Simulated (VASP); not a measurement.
# Be2TeO (P3m1) in VASP: single point with PBE

Aim: the single point of Be2TeO with PBE.

All numbers are computed with VASP 6.6.1; they aren't measurements. Logs are shortened: lines on timing, memory, paths and dates and some standing lists are left out, and cuts for length are marked.

### Step 1. The cell of the first run

The structure is trigonal, space group P3m1 (No. 156). Conventional cell: a = 3.513 Å, b = 3.513 Å, c = 5.630 Å, α = 90.00°, β = 90.00°, γ = 120.00°. Within 2.1 Å of O (site symmetry 3m) lie 4 Be at 1.60 to 2.05 Å. Te (site symmetry 3m) has 5 Be at 2.36 to 3.12 Å within 3.2 Å. Be (site symmetry 3m) has 1 O at 1.60 Å within 2.1 Å. Be (site symmetry 3m) has 3 O at 2.05 Å and 1 Te at 2.51 Å and 3 Be at 2.79 Å within 2.8 Å.

### Step 2. Single point, PBE (15.05 Å³/atom)

The input, INCAR:

```
PREC = Accurate
ENCUT = 600
EDIFF = 1E-6
ISMEAR = -1
SIGMA = 0.02
LREAL = False
LASPH = True
NELM = 120
ALGO = Normal
ISIF = 2
LWAVE = False
LCHARG = True
GGA = PE
LELF = True
LVHAR = True
NBANDS = 16
GGA_COMPAT = False
```

The input, KPOINTS:

```
regular mesh
0
Gamma
  9 9 4
```

The input, POSCAR:

```
Be2TeO
1.0
    3.5132643454      0.0000000000      0.0000000000
   -1.7566321727      3.0425761734      0.0000000000
    0.0000000000      0.0000000000      5.6303384664
O Te Be
1 1 2
Direct
    0.6666666667      0.3333333333     -0.0063347794
    0.3333333333      0.6666666667      0.4963611511
    0.6666666667      0.3333333333      0.7097389960
    0.3333333333      0.6666666667      0.0502346323
```

Potentials or basis: VASP PAW PBE potentials, release 64 (O, Te, Be).

Launch:

```sh
$ cat potpaw_PBE.64/O/POTCAR potpaw_PBE.64/Te/POTCAR potpaw_PBE.64/Be/POTCAR > POTCAR
$ mpirun -np 1 vasp_std > vasp.out
```

OUTCAR:

```text
PREC = Accurate
   ENCUT = 600
   EDIFF = 1E-6
   ISMEAR = -1
   LREAL = False
   LASPH = True
   NELM = 120
   ISIF = 2
   GGA = PE

 ion  position               nearest neighbor table
   1  0.667  0.333  0.994-   3 1.60   4 2.05   4 2.05   4 2.05
   2  0.333  0.667  0.496-   3 2.36   3 2.36   3 2.36   4 2.51
   3  0.667  0.333  0.710-   1 1.60   2 2.36   2 2.36   2 2.36
   4  0.333  0.667  0.050-   1 2.05   1 2.05   1 2.05   2 2.51

  LATTYP: Found a hexagonal cell.
 ALAT       =     3.5132643454
 C/A-ratio  =     1.6025945995

  Lattice vectors:

 A1 = (   3.5132643454,   0.0000000000,   0.0000000000)
 A2 = (  -1.7566321727,   3.0425761734,   0.0000000000)
 A3 = (   0.0000000000,   0.0000000000,   5.6303384664)

Analysis of symmetry for initial positions (statically):
=====================================================================
 Subroutine PRICEL returns:
 Original cell was already a primitive cell.

 Routine SETGRP: Setting up the symmetry group for a
 hexagonal supercell.

 Subroutine GETGRP returns: Found  6 space group operations
 (whereof  6 operations were pure point group operations)
 out of a pool of 24 trial point group operations.

The static configuration has the point symmetry C_3v.

Analysis of symmetry for dynamics (positions and initial velocities):
=====================================================================
 Subroutine PRICEL returns:
 Original cell was already a primitive cell.

 Routine SETGRP: Setting up the symmetry group for a
 hexagonal supercell.

 Subroutine GETGRP returns: Found  6 space group operations
 (whereof  6 operations were pure point group operations)
 out of a pool of 24 trial point group operations.

The dynamic configuration has the point symmetry C_3v.

 Subroutine INISYM returns: Found  6 space group operations
 (whereof  6 operations are pure point group operations),
 and found     1 'primitive' translations

----------------------------------------------------------------------------------------

                                     Primitive cell

  volume of cell :      60.1848

  direct lattice vectors                    reciprocal lattice vectors
     3.513264345  0.000000000  0.000000000     0.284635570  0.164334423  0.000000000
    -1.756632173  3.042576173  0.000000000     0.000000000  0.328668846  0.000000000
     0.000000000  0.000000000  5.630338466     0.000000000  0.000000000  0.177609216

  length of vectors
     3.513264345  3.513264345  5.630338466     0.328668846  0.328668846  0.177609216

  position of ions in fractional coordinates (direct lattice)
     0.666666667  0.333333333  0.993665221
     0.333333333  0.666666667  0.496361151
     0.666666667  0.333333333  0.709738996
     0.333333333  0.666666667  0.050234632

  ion indices of the primitive-cell ions
   primitive index   ion index
                 1           1
                 2           2
                 3           3
                 4           4

----------------------------------------------------------------------------------------

 KPOINTS: regular mesh

Automatic generation of k-mesh.
 Grid dimensions read from file:
 generate k-points for:    9    9    4

 Generating k-lattice:

  Cartesian coordinates                     Fractional coordinates (reciprocal lattice)
     0.031626174  0.018259380  0.000000000     0.111111111  0.000000000  0.000000000
     0.000000000  0.036518761  0.000000000     0.000000000  0.111111111  0.000000000
     0.000000000  0.000000000  0.044402304     0.000000000  0.000000000  0.250000000

  Length of vectors
     0.036518761  0.036518761  0.044402304

  Shift w.r.t. Gamma in fractional coordinates (k-lattice)
     0.000000000  0.000000000  0.000000000

 Subroutine IBZKPT returns following result:
 ===========================================

 Found     43 irreducible k-points:

 Following reciprocal coordinates:
            Coordinates               Weight
  0.000000  0.000000  0.000000      1.000000
  0.111111 -0.000000  0.000000      6.000000
  0.222222 -0.000000  0.000000      6.000000
  0.333333  0.000000  0.000000      6.000000
  0.444444 -0.000000  0.000000      6.000000
  0.111111  0.111111  0.000000      6.000000
[... 16 lines left out ...]
  0.222222  0.111111  0.250000     12.000000
 -0.111111  0.333333  0.250000     12.000000
 [... further k-points ...]
   k-points           NKPTS =     43   k-points in BZ     NKDIM =     43   number of bands    NBANDS=     16
   number of dos      NEDOS =    301   number of ions     NIONS =      4
   total plane-waves  NPLWV =  37632
   dimension x,y,z NGX =    28 NGY =   28 NGZ =   48
   dimension x,y,z NGXF=    56 NGYF=   56 NGZF=   96
   ions per type =               1   1   2
   NGX,Y,Z   is equivalent  to a cutoff of  13.25, 13.25, 14.17 a.u.
   NGXF,Y,Z  is equivalent  to a cutoff of  26.50, 26.50, 28.35 a.u.
 SYSTEM =  unknown system
   PREC   = accura    normal or accurate (medium, high low for compatibility)
   ISTART =      0    job   : 0-new  1-cont  2-samecut
   ICHARG =      2    charge: 1-file 2-atom 10-const
   ISPIN  =      1    spin polarized calculation?
   LNONCOLLINEAR =      F non collinear calculations
   LSORBIT =      F    spin-orbit coupling
   LASPH  =      T    aspherical Exc in radial PAW
   ENCUT  =  600.0 eV  44.10 Ry    6.64 a.u.   7.02  7.02 11.25*2*pi/ulx,y,z
   NELM   =    120;   NELMIN=  2; NELMDL= -5     # of ELM steps
   EDIFF  = 0.1E-05   stopping-criterion for ELM
   LREAL  =      F    real-space projection
   EDIFFG = 0.1E-04   stopping-criterion for IOM
   NSW    =      0    number of steps for IOM
   IBRION =     -1    ionic relax: 0-MD 1-quasi-New 2-CG
   NFREE  =      0    steps in history (QN), initial steepest desc. (CG)
   ISIF   =      2    stress and relaxation
   ISYM   =      2    0-nonsym 1-usesym 2-fastsym
   POTIM  = 0.5000    time-step for ionic-motion
   TEBEG  =    0.0;   TEEND  =   0.0 temperature during run
   PSTRESS=    0.0 pullay stress
   NELECT =      16.0000    total number of electrons
   NUPDOWN=      -1.0000    fix difference up-down
   EMIN   =  10.00;   EMAX   =-10.00  energy-range for DOS
   EFERMI =   0.00;   METHOD = LEGACY
   ISMEAR =    -1;   SIGMA  =   0.02  broadening in eV -4-tet -1-fermi 0-gaus
   EFERMI_NEDOS =   21; number of points for ismear=-14 and -15
   IALGO  =     38    algorithm
   IMIX   =      4    mixing-type and parameters
     AMIX     =   0.40;   BMIX     =  1.00
     AMIX_MAG =   1.60;   BMIX_MAG =  1.00
  volume/ion in A,a.u.               =      15.05       101.54
  Fermi-wavevector in a.u.,A,eV,Ry     =   1.052655  1.989229 15.076367  1.108082
  Thomas-Fermi vector in A             =   2.187746
   LORBIT       =      0    0 simple, 1 ext, 2 COOP (PROOUT), +10 PAW based schemes
   GGA     = PE    functional components
   LHFCALC =     F    Hartree Fock is set to
   AEXX    =    0.0000 exact exchange contribution
   IVDW    =     0    specifies the selected vdW correction
   LEPSILON=     F    determine dielectric tensor
   LRPA    =     F    only Hartree local field effects (RPA)
 non-spin polarized calculation
  energy-cutoff  :      600.00
  volume of cell :       60.18
 maximum number of plane-waves:      2022
   NGX = 13   NGY = 13   NGZ = 23

 number of electron      15.9999997 magnetization

 Free energy of the ion-electron system (eV)
  ---------------------------------------------------
  ext. energy  EPLUGINS =         0.00000000
  ---------------------------------------------------
  free energy    TOTEN  =       -18.80326997 eV

  energy without entropy =      -18.80181002  energy(sigma->0) =      -18.80253999

 E-fermi :   6.4970     XC(G=0):  -9.5720

 val. band max:        6.4654325981   @ k =   0.1111   0.1111   0.0000
 cond. band min:       6.5140344313   @ k =   0.1111  -0.0000   0.0000
 fundamental gap:      0.0486018332
 Fermi energy:         6.4969633723

 k-point     1 :       0.0000    0.0000    0.0000
  band No.  band energies     occupation
      1     -13.5620      2.00000
      2      -7.0192      2.00000
      3      -1.1512      2.00000
      4       1.4371      2.00000
      5       1.4371      2.00000
      6       3.1083      2.00000
[... 8 lines left out ...]
     15      12.6426      0.00000
     16      14.9868      0.00000

 k-point     2 :       0.1111   -0.0000    0.0000
  band No.  band energies     occupation
      1     -13.5351      2.00000
      2      -6.8697      2.00000
      3      -1.0252      2.00000
      4       1.1096      2.00000
      5       1.3534      2.00000
      6       3.0633      2.00000
[... 8 lines left out ...]
     15      13.0316      0.00000
     16      14.4180      0.00000

 k-point     3 :       0.2222   -0.0000    0.0000
  band No.  band energies     occupation
      1     -13.4659      2.00000
      2      -6.4417      2.00000
      3      -0.6689      2.00000
      4       0.4419      2.00000
      5       1.1517      2.00000
      6       2.8874      2.00000
[... 8 lines left out ...]
     15      13.4073      0.00000
     16      15.0987      0.00000

 k-point     4 :       0.3333    0.0000    0.0000
  band No.  band energies     occupation
      1     -13.3852      2.00000
      2      -5.8235      2.00000
      3      -0.2622      2.00000
      4      -0.0874      2.00000
      5       0.9376      2.00000
      6       1.6582      2.00000
[... 8 lines left out ...]
     15      13.7956      0.00000
     16      15.6580      0.00000
[... 324 lines left out ...]
 k-point    22 :       0.1111    0.1111    0.2500
  band No.  band energies     occupation
      1     -13.4836      2.00000
      2      -6.6320      2.00000
      3      -0.4907      2.00000
      4       0.6640      2.00000
      5       1.1879      2.00000
      6       2.4958      2.00000
[... 8 lines left out ...]
     15      13.7672      0.00000
     16      14.2582      0.00000

 k-point    23 :       0.2222    0.1111    0.2500
  band No.  band energies     occupation
      1     -13.4097      2.00000
      2      -6.0781      2.00000
      3      -0.4873      2.00000
      4       0.4182      2.00000
      5       0.8976      2.00000
      6       2.1955      2.00000
[... 8 lines left out ...]
     15      13.6483      0.00000
     16      14.6804      0.00000

 k-point    24 :      -0.1111    0.3333    0.2500
  band No.  band energies     occupation
      1     -13.4097      2.00000
      2      -6.0781      2.00000
      3      -0.4945      2.00000
      4       0.4498      2.00000
      5       0.8937      2.00000
      6       2.0789      2.00000
[... 8 lines left out ...]
     15      13.7823      0.00000
     16      14.4822      0.00000

 [... further k-points ...]

------------------------ aborting loop because EDIFF is reached ----------------------------------------

  FORCE on cell =-STRESS in cart. coord.  units (eV):
  Direction    XX          YY          ZZ          XY          YZ          ZX
  --------------------------------------------------------------------------------------
  -------------------------------------------------------------------------------------
  Total       -0.7206568     -0.7206568     -1.2160060     -0.0000000      0.0000000      0.0000000
  in kB      -19.1845803    -19.1845803    -32.3712538     -0.0000000      0.0000000      0.0000000
  external PRESSURE =     -23.5801381 kB  Pullay stress =       0.0000000 kB

 VOLUME and BASIS-vectors are now :
 -----------------------------------------------------------------------------
  energy-cutoff  :      600.00
  volume of cell :       60.18
      direct lattice vectors                 reciprocal lattice vectors
     3.513264345  0.000000000  0.000000000     0.284635570  0.164334423  0.000000000
    -1.756632173  3.042576173  0.000000000     0.000000000  0.328668846  0.000000000
     0.000000000  0.000000000  5.630338466     0.000000000  0.000000000  0.177609216

 POSITION                                       TOTAL-FORCE (eV/Angst)
 -----------------------------------------------------------------------------------
      1.75663      1.01419      5.59467        -0.000000      0.000000     -0.172998
     -0.00000      2.02838      2.79468         0.000000     -0.000000      0.138186
      1.75663      1.01419      3.99607        -0.000000      0.000000     -0.014753
     -0.00000      2.02838      0.28284         0.000000     -0.000000      0.049566
 -----------------------------------------------------------------------------------
    total drift:                               -0.000001      0.000000     -0.000289

  FREE ENERGIE OF THE ION-ELECTRON SYSTEM (eV)
  ---------------------------------------------------
  free  energy   TOTEN  =       -18.8032699700 eV

  energy  without entropy=      -18.8018100172  energy(sigma->0) =      -18.80253999
```

Wall time 72 s (1 thread of Intel Xeon 8481C, shared host); peak memory 0.22 GiB.

What came out:

```
Free energy            : -18.8033 eV
Pressure               : -2.4 GPa
Largest force          : 0.173 eV/Å
Band gap on the k mesh : zero (bands 8 and 9 overlap by 0.40 eV)
```

Forces in eV/Å, atoms in the order of the input:
```
O    0.000  0.000 -0.173
Te   0.000  0.000  0.138
Be   0.000  0.000 -0.015
Be   0.000  0.000  0.050
```

Caveat: semilocal functionals underestimate gaps, and a narrow one can read as zero; spin-orbit coupling is left out, which moves the levels of the heavy elements.

The gap in the log of VASP goes by the Fermi energy; the results here count the filled bands.